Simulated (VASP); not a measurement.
# Ba2H3NO6: O into a neighbouring O vacancy

Wanted: the minimum-energy path in Ba2H3NO6 for this move: O into a neighbouring O vacancy. The start is a cell from a database of measured crystal structures.

Main program and level: VASP 6.6.1; PBEsol; plane waves and PAW (Ba_sv, O, N, H).

## (1) The host crystal

It takes space group P-62m (No. 189, hexagonal). The conventional cell has a = 6.907 Å, b = 6.907 Å, c = 3.803 Å, α = 90.00°, β = 90.00°, γ = 120.00°. Ba has 9 O at 2.78 to 2.98 Å and 6 H at 2.99 Å nearest. Nearest to O lie 1 H at 0.81 Å and 4 Ba at 2.78 Å. Nearest to O lie 1 N at 1.24 Å and 4 H at 2.75 Å and 2 Ba at 2.98 Å. Nearest to N lie 3 O at 1.24 Å. Nearest to H lie 5 O at 0.81 to 2.75 Å and 2 N at 2.97 Å and 4 Ba at 2.99 Å. Farther neighbours and most contacts between anions are not listed.

Coordinates:

```xyz
12
Lattice="6.9069 0.0000 0.0000 -3.4535 5.9816 0.0000 0.0000 0.0000 3.8028" Properties=species:S:1:pos:R:3 pbc="T T T"
Ba    3.4535    1.9939    0.0000
Ba    0.0000    3.9877    0.0000
O    -1.5492    2.6833    1.9014
O     1.9042    3.2982    1.9014
O     3.0984    0.0000    1.9014
O     5.6664    0.0000    0.0000
O    -2.8332    4.9073    0.0000
O     0.6202    1.0743    0.0000
N     0.0000    0.0000    0.0000
H    -1.1431    1.9799    1.9014
H     2.3104    4.0017    1.9014
H     2.2862    0.0000    1.9014
```

## (2) Relax the host

First cell and atoms are relaxed at a raised cutoff, so that later runs start from this functional's own cell.

Contents of INCAR:

```
SYSTEM = Ba2H3NO6
PREC = Normal
ENCUT = 520
EDIFF = 1E-05
NELM = 120
ISMEAR = 0
SIGMA = 0.1
LREAL = Auto
ALGO = Fast
GGA = PS
NBANDS = 44
LORBIT = 11
LWAVE = .FALSE.
LCHARG = .FALSE.
KPAR = 3
LASPH = .TRUE.
IBRION = 2
NSW = 40
ISIF = 3
EDIFFG = -0.03
POTIM = 0.4
```

Contents of POSCAR:

```
Ba2H3NO6
1.0
    6.9069000000      0.0000000000      0.0000000000
   -3.4534500000      5.9815508614      0.0000000000
    0.0000000000      0.0000000000      3.8028000000
Ba O N H
2 6 1 3
Direct
    0.6666666667      0.3333333333      0.0000000000
    0.3333333333      0.6666666667      0.0000000000
    0.0000000000      0.4486000000      0.5000000000
    0.5514000000      0.5514000000      0.5000000000
    0.4486000000      0.0000000000      0.5000000000
    0.8204000000      0.0000000000      0.0000000000
    0.0000000000      0.8204000000      0.0000000000
    0.1796000000      0.1796000000      0.0000000000
    0.0000000000      0.0000000000      0.0000000000
    0.0000000000      0.3310000000      0.5000000000
    0.6690000000      0.6690000000      0.5000000000
    0.3310000000      0.0000000000      0.5000000000
```

Contents of KPOINTS:

```
Automatic mesh
0
Gamma
3 3 4
0 0 0
```

Potentials, in the order of the species: Ba_sv, O, N and H (PBE family, release 64).

Launch:

```sh
$ mpirun -np 3 vasp_std
```

The log of the run:

```text
[banner, memory and clock lines left out]
running    3 mpi-ranks, on    1 nodes
 distrk:  each k-point on    1 cores,    3 groups
 distr:  one band on    1 cores,    1 groups

 POSCAR found type information on POSCAR BaO N H
 POSCAR found :  4 types and      12 ions
|                                                                             |
|               ----> ADVICE to this user running VASP <----                  |
|                                                                             |
|     You enforced a specific xc type in the INCAR file but a different       |
|     [... a line on the potential file left out ...]
|     I HOPE YOU KNOW WHAT YOU ARE DOING!                                     |
|                                                                             |

 LDA part: xc-table for (Slater+PW92), standard interpolation
 POSCAR, INCAR and KPOINTS ok, starting setup
 FFT: planning ... GRIDC
 FFT: planning ... GRID_SOFT
 FFT: planning ... GRID
 WAVECAR not read
 entering main loop
       N       E                     dE             d eps       ncg     rms          rms(c)
DAV:   1     0.422762526924E+03    0.42276E+03   -0.32602E+04   792   0.135E+03
DAV:   2    -0.473542571539E+02   -0.47012E+03   -0.44906E+03  1012   0.303E+02
DAV:   3    -0.797716323574E+02   -0.32417E+02   -0.32162E+02   988   0.848E+01
DAV:   4    -0.810120716726E+02   -0.12404E+01   -0.12386E+01  1248   0.126E+01
DAV:   5    -0.810230099092E+02   -0.10938E-01   -0.10936E-01   964   0.131E+00    0.204E+01
RMM:   6    -0.702810106881E+02    0.10742E+02   -0.36402E+01   792   0.231E+01    0.790E+00
RMM:   7    -0.701655134178E+02    0.11550E+00   -0.36802E+00   821   0.746E+00    0.530E+00
RMM:   8    -0.699379396555E+02    0.22757E+00   -0.86836E-01   814   0.462E+00    0.108E+00
RMM:   9    -0.699329447126E+02    0.49949E-02   -0.26151E-01   868   0.176E+00    0.503E-01
RMM:  10    -0.699383076756E+02   -0.53630E-02   -0.53141E-02   865   0.893E-01    0.162E-01
RMM:  11    -0.699405162464E+02   -0.22086E-02   -0.18039E-02   900   0.431E-01    0.128E-01
RMM:  12    -0.699408513248E+02   -0.33508E-03   -0.47069E-03   975   0.195E-01    0.546E-02
RMM:  13    -0.699410607265E+02   -0.20940E-03   -0.18555E-03   940   0.119E-01    0.279E-02
RMM:  14    -0.699411076425E+02   -0.46916E-04   -0.66606E-04   862   0.672E-02    0.111E-02
RMM:  15    -0.699411381498E+02   -0.30507E-04   -0.29490E-04   708   0.354E-02    0.558E-03
RMM:  16    -0.699411496187E+02   -0.11469E-04   -0.10246E-04   634   0.214E-02    0.493E-03
RMM:  17    -0.699411542672E+02   -0.46485E-05   -0.49578E-05   544   0.133E-02
   1 F= -.69941154E+02 E0= -.69941154E+02  d E =-.699412E+02
 curvature:   0.00 expect dE= 0.000E+00 dE for cont linesearch  0.000E+00
 trial: gam= 0.00000 g(F)=  0.535E+02 g(S)=  0.289E+01 ort = 0.000E+00 (trialstep = 0.100E+01)
 search vector abs. value=  0.564E+02
 bond charge predicted
       N       E                     dE             d eps       ncg     rms          rms(c)
DAV:   1    -0.285863580134E+02    0.41355E+02   -0.37975E+03   860   0.250E+02    0.275E+01
RMM:   2    -0.551657176490E+02   -0.26579E+02   -0.40396E+02   869   0.778E+01    0.133E+01
RMM:   3    -0.595899866337E+02   -0.44243E+01   -0.68444E+01   873   0.293E+01    0.136E+01
RMM:   4    -0.595987681012E+02   -0.87815E-02   -0.20616E+01   973   0.111E+01    0.121E+01
RMM:   5    -0.602123508751E+02   -0.61358E+00   -0.15691E+01   903   0.104E+01    0.144E+01
RMM:   6    -0.650856723087E+02   -0.48733E+01   -0.62072E+00   904   0.675E+00    0.251E+01
RMM:   7    -0.625248580701E+02    0.25608E+01   -0.96654E-01   936   0.299E+00    0.202E+01
RMM:   8    -0.576457645224E+02    0.48791E+01   -0.78951E+00   971   0.716E+00    0.252E+00
RMM:   9    -0.584476598814E+02   -0.80190E+00   -0.27653E+00   930   0.429E+00    0.591E+00
RMM:  10    -0.579052361957E+02    0.54242E+00   -0.40412E-01   830   0.203E+00    0.292E+00
RMM:  11    -0.578617897918E+02    0.43446E-01   -0.79838E-02   910   0.694E-01    0.244E+00
RMM:  12    -0.577610278154E+02    0.10076E+00   -0.58955E-02   861   0.679E-01    0.147E+00
RMM:  13    -0.577473703049E+02    0.13658E-01   -0.16102E-02   923   0.352E-01    0.131E+00
RMM:  14    -0.577392019537E+02    0.81684E-02   -0.45513E-03   960   0.171E-01    0.122E+00
RMM:  15    -0.577209762175E+02    0.18226E-01   -0.53346E-03   850   0.231E-01    0.102E+00
RMM:  16    -0.577079006149E+02    0.13076E-01   -0.51769E-03   866   0.204E-01    0.802E-01
RMM:  17    -0.576959123951E+02    0.11988E-01   -0.68902E-03   937   0.231E-01    0.535E-01
RMM:  18    -0.576891347292E+02    0.67777E-02   -0.82672E-03   981   0.257E-01    0.114E-01
RMM:  19    -0.576896584933E+02   -0.52376E-03   -0.56609E-04   862   0.841E-02    0.169E-01
RMM:  20    -0.576890018258E+02    0.65667E-03   -0.14220E-03   901   0.105E-01    0.498E-02
RMM:  21    -0.576890176051E+02   -0.15779E-04   -0.37437E-04   829   0.568E-02    0.408E-02
RMM:  22    -0.576890205576E+02   -0.29526E-05   -0.98232E-05   726   0.237E-02
   2 F= -.57689021E+02 E0= -.57680800E+02  d E =0.122521E+02
[... from here on, the cycles between the ionic steps are left out ...]
   3 F= -.60419114E+02 E0= -.60419069E+02  d E =0.952204E+01
   4 F= -.63625659E+02 E0= -.63625659E+02  d E =0.631550E+01
   5 F= -.70132432E+02 E0= -.70132432E+02  d E =-.191278E+00
   6 F= -.72728224E+02 E0= -.72728224E+02  d E =-.278707E+01
   7 F= -.72991898E+02 E0= -.72991898E+02  d E =-.305074E+01
   8 F= -.73036835E+02 E0= -.73036835E+02  d E =-.309568E+01
   9 F= -.73040121E+02 E0= -.73040121E+02  d E =-.309897E+01
  10 F= -.73039907E+02 E0= -.73039907E+02  d E =-.309875E+01
  11 F= -.73038089E+02 E0= -.73038089E+02  d E =0.181848E-02
  12 F= -.73043834E+02 E0= -.73043834E+02  d E =-.392657E-02
  13 F= -.73045556E+02 E0= -.73045556E+02  d E =-.172242E-02
  14 F= -.73045784E+02 E0= -.73045784E+02  d E =-.195032E-02
  15 F= -.73046589E+02 E0= -.73046589E+02  d E =-.805378E-03
  16 F= -.73048542E+02 E0= -.73048542E+02  d E =-.275749E-02
  17 F= -.73050537E+02 E0= -.73050537E+02  d E =-.475330E-02
  18 F= -.73050621E+02 E0= -.73050621E+02  d E =-.483685E-02
  19 F= -.73052105E+02 E0= -.73052105E+02  d E =-.148366E-02
  20 F= -.73053377E+02 E0= -.73053377E+02  d E =-.275560E-02
  21 F= -.73055066E+02 E0= -.73055066E+02  d E =-.168964E-02
  22 F= -.73058546E+02 E0= -.73058546E+02  d E =-.516922E-02
  23 F= -.73058130E+02 E0= -.73058130E+02  d E =-.475304E-02
  24 F= -.73059445E+02 E0= -.73059445E+02  d E =-.606858E-02
  25 F= -.73060532E+02 E0= -.73060532E+02  d E =-.108649E-02
  26 F= -.73062973E+02 E0= -.73062973E+02  d E =-.352768E-02
  27 F= -.73063726E+02 E0= -.73063726E+02  d E =-.428103E-02
  28 F= -.73064073E+02 E0= -.73064073E+02  d E =-.462770E-02
  29 F= -.73064075E+02 E0= -.73064075E+02  d E =-.462980E-02
  30 F= -.73064296E+02 E0= -.73064296E+02  d E =-.220618E-03
  31 F= -.73064524E+02 E0= -.73064524E+02  d E =-.448983E-03
  32 F= -.73064521E+02 E0= -.73064521E+02  d E =-.445943E-03
  33 F= -.73064523E+02 E0= -.73064523E+02  d E =-.448575E-03
  34 F= -.73064607E+02 E0= -.73064607E+02  d E =-.831578E-04
  35 F= -.73064710E+02 E0= -.73064710E+02  d E =-.186857E-03
 curvature:  -2.29 expect dE=-0.120E-02 dE for cont linesearch -0.139E-05
 trial: gam= 1.13876 g(F)=  0.506E-03 g(S)=  0.160E-04 ort = 0.310E-04 (trialstep = 0.216E+00)
 search vector abs. value=  0.265E-02
 bond charge predicted
       N       E                     dE             d eps       ncg     rms          rms(c)
DAV:   1    -0.730648369370E+02   -0.11798E-03   -0.19536E-02   792   0.697E-01    0.748E-02
RMM:   2    -0.730647946955E+02    0.42241E-04   -0.63876E-04   788   0.119E-01    0.248E-02
RMM:   3    -0.730647896992E+02    0.49963E-05   -0.57861E-05   703   0.398E-02
  36 F= -.73064790E+02 E0= -.73064790E+02  d E =-.793525E-04
 trial-energy change:   -0.000079  1 .order   -0.000088   -0.000120   -0.000056
 step:   0.4027(harm=  0.4027)  dis= 0.00148  next Energy=   -73.064823 (dE=-0.112E-03)
 reached required accuracy - stopping structural energy minimisation
```

Wall time 6.7 min (3 MPI ranks of AMD EPYC 7R43, shared host); peak memory 0.6 GiB.

The logs omit lines about the potential files and the build; timing stands in the text.

From OUTCAR (step 2):

```text
ion  position               nearest neighbor table
   1  0.667  0.333  0.000-   3 2.78   3 2.78   5 2.78   5 2.78   4 2.78   4 2.78   6 2.98   7 2.98
                             8 2.98   2 3.99   2 3.99   2 3.99
   2  0.333  0.667  0.000-   5 2.78   5 2.78   3 2.78   3 2.78   4 2.78   4 2.78   7 2.98   6 2.98
                             8 2.98   1 3.99   1 3.99   1 3.99
   3  0.000  0.449  0.500-  10 0.81   1 2.78   1 2.78   2 2.78   2 2.78
   4  0.551  0.551  0.500-  11 0.81   2 2.78   2 2.78   1 2.78   1 2.78
   5  0.449  0.000  0.500-  12 0.81   2 2.78   2 2.78   1 2.78   1 2.78
   6  0.820  0.000  0.000-   9 1.24   1 2.98   2 2.98
   7  0.000  0.820  0.000-   9 1.24   2 2.98   1 2.98
   8  0.180  0.180  0.000-   9 1.24   1 2.98   2 2.98
   9  0.000  0.000  0.000-   6 1.24   7 1.24   8 1.24
  10  0.000  0.331  0.500-   3 0.81
  11  0.669  0.669  0.500-   4 0.81
  12  0.331  0.000  0.500-   5 0.81

  LATTYP: Found a hexagonal cell.
 ALAT       =     6.9069000000
 C/A-ratio  =     0.5505798549

 Subroutine GETGRP returns: Found 12 space group operations
 (whereof 12 operations were pure point group operations)

The static configuration has the point symmetry D_3h.

 Found      9 irreducible k-points:

   k-points           NKPTS =      9   k-points in BZ     NKDIM =      9   number of bands    NBANDS=     44

   dimension x,y,z NGX =    40 NGY =   40 NGZ =   24
   dimension x,y,z NGXF=    80 NGYF=   80 NGZF=   48

   ENCUT  =  520.0 eV  38.22 Ry    6.18 a.u.  12.84 12.84  7.07*2*pi/ulx,y,z

   NELECT =      64.0000    total number of electrons

 k-points in reciprocal lattice and weights: Automatic mesh
   0.00000000  0.00000000  0.00000000       0.028
   0.33333333  0.00000000  0.00000000       0.167
   0.33333333  0.33333333  0.00000000       0.056
   0.00000000  0.00000000  0.25000000       0.056
   0.33333333  0.00000000  0.25000000       0.333
   0.33333333  0.33333333  0.25000000       0.111
   0.00000000  0.00000000  0.50000000       0.028
   0.33333333  0.00000000  0.50000000       0.167
   0.33333333  0.33333333  0.50000000       0.056

 average (electrostatic) potential at core
       1 -36.3477       2 -36.3477       3 -72.6425       4 -72.6425       5 -72.6425
       6 -75.3689       7 -75.3689       8 -75.3689       9 -74.2550      10 -36.9405
      11 -36.9404      12 -36.9405

 E-fermi :   0.6822

 k-point     1 :       0.0000    0.0000    0.0000
  band No.  band energies     occupation
    ...
     28      -0.7608      2.00000
     29      -0.6561      2.00000
     30      -0.0513      2.00000
     31      -0.0513      2.00000
     32       0.0837      2.00000
     33       3.2655      0.00000
     34       4.5129      0.00000
     35       5.0018      0.00000
     36       6.8021      0.00000
     37       6.8021      0.00000
    ...

 k-point     2 :       0.3333    0.0000    0.0000
  band No.  band energies     occupation
    ...
     28      -0.6895      2.00000
     29      -0.5772      2.00000
     30      -0.4085      2.00000
     31      -0.0803      2.00000
     32      -0.0225      2.00000
     33       3.2099      0.00000
     34       5.1638      0.00000
     35       5.4921      0.00000
     36       6.3655      0.00000
     37       6.4465      0.00000
    ...

 k-point     3 :       0.3333    0.3333    0.0000
  band No.  band energies     occupation
    ...
     28      -0.7657      2.00000
     29      -0.6852      2.00000
     30      -0.3009      2.00000
     31      -0.3009      2.00000
     32       0.0016      2.00000
     33       3.1847      0.00000
     34       5.5189      0.00000
     35       5.9328      0.00000
     36       5.9328      0.00000
     37       6.1897      0.00000
    ...

  Total        0.0230691      0.0230691     -0.0516909      0.0000000      0.0000000      0.0000000
  in kB        0.2353681      0.2353681     -0.5273878      0.0000000      0.0000000      0.0000000
  external PRESSURE =      -0.0188838 kB  Pullay stress =       0.0000000 kB

  energy-cutoff  :      520.00
  volume of cell :      157.03
      direct lattice vectors                 reciprocal lattice vectors
     6.917345194  0.000000000  0.000000000     0.144564131  0.083464140 -0.000000000
    -3.458672597  5.990596665 -0.000000000     0.000000000  0.166928280 -0.000000000
     0.000000000  0.000000000  3.789524267     0.000000000  0.000000000  0.263885366

 POSITION                                       TOTAL-FORCE (eV/Angst)
 -----------------------------------------------------------------------------------
      3.45867      1.99687      3.78952        -0.000000     -0.000000      0.000000
     -0.00000      3.99373      3.78952        -0.000000     -0.000000      0.000000
     -1.54875      2.68251      1.89476         0.011517     -0.019948      0.000000
      1.90993      3.30809      1.89476         0.011517      0.019948     -0.000000
      3.09749      0.00000      1.89476        -0.023034     -0.000000      0.000000
      5.65414      0.00000      0.00000         0.009309     -0.000000      0.000000
      4.09027      4.89663      3.78952        -0.004654      0.008062     -0.000000
      0.63160      1.09396     -0.00000        -0.004654     -0.008062      0.000000
      0.00000      0.00000      3.78952         0.000000     -0.000000      0.000000
      5.85844      1.83408      1.89476        -0.010244      0.017743     -0.000000
      2.39976      4.15651      1.89476        -0.010244     -0.017743      0.000000
      2.11782      0.00000      1.89476         0.020488     -0.000000      0.000000
 -----------------------------------------------------------------------------------
    total drift:                                0.000136      0.000236      0.000008

  FREE ENERGIE OF THE ION-ELECTRON SYSTEM (eV)
  ---------------------------------------------------
  free  energy   TOTEN  =       -73.0647896992 eV

  energy  without entropy=      -73.0647896992  energy(sigma->0) =      -73.06478970

 reached required accuracy - stopping structural energy minimisation

 total charge
# of ion       s       p       d       tot
------------------------------------------
    1        2.001   5.625   0.274   7.900
    2        2.001   5.625   0.274   7.900
    3        1.556   3.513   0.000   5.068
    4        1.556   3.513   0.000   5.068
    5        1.556   3.513   0.000   5.068
    6        1.583   3.485   0.000   5.068
    7        1.583   3.485   0.000   5.068
    8        1.583   3.485   0.000   5.068
    9        1.209   2.605   0.000   3.814
   10        0.618   0.119   0.000   0.737
   11        0.618   0.119   0.000   0.737
   12        0.618   0.119   0.000   0.737
--------------------------------------------------
tot         16.478  35.206   0.548  52.232

[... 3 further parts left out ...]
```

The gap is read on the k-mesh alone, so it is an upper bound where the band edges lie off the mesh. Harder data sets than Ba_sv exist (the GW ones), and pressures, volumes and forces can shift noticeably with them. The PAW data sets were made with PBE, which is usual practice but a small mismatch for other functionals. The run keeps the 12 symmetry operations of its start, so it cannot find a distortion of lower symmetry.

Step by step (22 of 36):

```
step  energy less that of the first step (eV)  largest force (eV/Å)  pressure (GPa)  volume (Å³)
   1                                   0.0000               15.2254           14.37       157.11
   3                                   9.5220                4.4236          -14.96       174.91
   4                                   6.3155                4.6006          -13.86       170.84
   6                                  -2.7871                2.6949           -3.50       160.49
   8                                  -3.0957                0.4282           -0.26       159.35
   9                                  -3.0990                0.3890            0.07       159.24
  11                                  -3.0969                0.5192           -0.87       159.35
  13                                  -3.1044                0.1570           -0.33       158.96
  14                                  -3.1046                0.2309           -0.38       158.81
  16                                  -3.1074                0.1745           -0.04       158.19
  18                                  -3.1095                0.1687            0.58       156.98
  19                                  -3.1110                0.0736            0.51       156.81
  21                                  -3.1139                0.1496            0.32       156.44
  23                                  -3.1170                0.4130           -0.25       156.53
  24                                  -3.1183                0.2888           -0.05       156.50
  26                                  -3.1218                0.1469            0.12       156.50
  28                                  -3.1229                0.0818            0.32       156.50
  29                                  -3.1229                0.0766            0.30       156.50
  31                                  -3.1234                0.0422            0.11       156.73
  33                                  -3.1234                0.0482            0.07       156.74
  34                                  -3.1235                0.0467            0.07       156.80
  36                                  -3.1236                0.0230            0.00       157.03
```

| conventional cell, symmetrised | before | after | change |
| --- | --- | --- | --- |
| a (Å) | 6.907 | 6.917 | +0.2 % |
| b (Å) | 6.907 | 6.917 | +0.2 % |
| c (Å) | 3.803 | 3.790 | -0.3 % |
| volume (Å³/atom) | 13.09 | 13.09 | -0.0 % |

The atoms that moved most (Å, as changes of fractional coordinates times the final cell):

| atom | dx | dy | dz | length |
| --- | --- | --- | --- | --- |
| H10 | 0.086 | -0.149 | 0.000 | 0.172 |
| H11 | 0.086 | 0.149 | 0.000 | 0.172 |
| H12 | -0.172 | 0.000 | 0.000 | 0.172 |
| O7 | 0.010 | -0.018 | 0.000 | 0.021 |
| O8 | 0.010 | 0.018 | 0.000 | 0.021 |
| O6 | -0.021 | 0.000 | 0.000 | 0.021 |
| O3 | 0.003 | -0.005 | 0.000 | 0.006 |
| O4 | 0.003 | 0.005 | 0.000 | 0.006 |

Final coordinates:

```
Ba O N H
1.0
     6.91735    0.00000    0.00000
    -3.45867    5.99060    0.00000
     0.00000    0.00000    3.78952
Ba O N H
2 6 1 3
Direct
  0.66667 0.33333 0.00000
  0.33333 0.66667 0.00000
  0.00000 0.44779 0.50000
  0.55221 0.55221 0.50000
  0.44779 0.00000 0.50000
  0.81739 0.00000 0.00000
  0.00000 0.81739 0.00000
  0.18261 0.18261 0.00000
  0.00000 0.00000 0.00000
  0.00000 0.30616 0.50000
  0.69384 0.69384 0.50000
  0.30616 0.00000 0.50000
```

A gap read on the k-mesh alone can miss the band edges.

This step gave:

| Item | Value |
| --- | --- |
| electronic cycles | 219 |
| electrons | 64 |
| free energy (TOTEN) | -73.0648 eV |
| Fermi energy | 0.6822 eV |
| labelled metallic, from the levels on this mesh | no |
| gap on the k-mesh | 2.627 eV |
| least direct gap on the k-mesh | 2.627 eV |

The run ended after 36 ionic steps, 3.124 eV below its first step, once forces and stress met EDIFFG = -0.03.

[end of part 1 of 4]

[Lines on the potential files, build, host, timing and source positions are cut from VASP's logs without a mark.]

[Logs are printed without paths, hosts, clocks, repeated set-up lines and the standing remarks that a program may print on its own settings, such as how far it seeks lower states.]

[Hosts, paths, dates, database ids (printed as entryN), source tags and the programs' standing remarks are cut or masked in the printed files.]

[Runs that stopped without an error message from VASP are left out.]
